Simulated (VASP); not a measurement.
Calculation: LDA (Ceperley-Alder, Perdew-Zunger), VASP's LDA PAW potentials (set 64) (plane waves; VASP).

VASP input:

POSCAR:
```
Mg2Si
1.0
  0.0000000000   2.9935010866   2.9935010866
  2.9935010866   0.0000000000   2.9935010866
  2.9935010866   2.9935010866   0.0000000000
Mg Si
2 1
Cartesian
  1.4967505433   1.4967505433   1.4967505433
  4.4902516299   4.4902516299   4.4902516299
  0.0000000000   0.0000000000   0.0000000000
```

**INCAR**
```
SYSTEM  =  Mg2Si
PREC  =  Accurate; ENCUT  =  500; LREAL  =  .FALSE.
LASPH  =  .TRUE.
EDIFF  =  1E-6; NELM  =  100; ALGO  =  Normal
ISMEAR  =  1; SIGMA  =  0.1
IBRION  =  2; NSW  =  40; ISIF  =  3
EDIFFG  =  -0.02; PSTRESS  =  200
LWAVE  =  .FALSE.; LCHARG  =  .FALSE.
```

**KPOINTS**
```
Automatic mesh
0
Gamma
9 9 9
0 0 0
```

POTCAR, in this order: Mg Si (LDA.64 set). Program: vasp_std.

Energy and stress use the plane-wave basis of the starting cell.

Predict the energy per atom (σ→0), volume per atom, band gap (on the k-mesh).

The energy per atom (σ→0) comes out as -3.173 eV/atom and the band gap (on the k-mesh) is none (metal, semimetal or under 0.01 eV). The volume per atom comes out as 16.41 Å^3/atom.

File OSZICAR:
```
...
       N       E                     dE             d eps       ncg     rms          rms(c)
DAV:   1    -0.955838916433E+01   -0.63419E+00   -0.96622E-01   616   0.585E+00    0.887E-01
DAV:   2    -0.952506395264E+01    0.33325E-01   -0.86675E-02   600   0.156E+00    0.499E-01
DAV:   3    -0.951896029423E+01    0.61037E-02   -0.23176E-02   656   0.725E-01    0.832E-02
DAV:   4    -0.951860467859E+01    0.35562E-03   -0.40203E-04   648   0.168E-01    0.553E-02
DAV:   5    -0.951847152462E+01    0.13315E-03   -0.27868E-05   792   0.442E-02    0.247E-02
DAV:   6    -0.951847075964E+01    0.76498E-06   -0.30600E-07   488   0.403E-03
   3 F= -.33728946E+01 E0= -.33728642E+01  d E =-.147509E+00
```

The compound is Mg2Si in the antifluorite structure. This run relaxes it under an external pressure of 20 GPa. Symmetry was kept, so distortions that lower it aren't found.
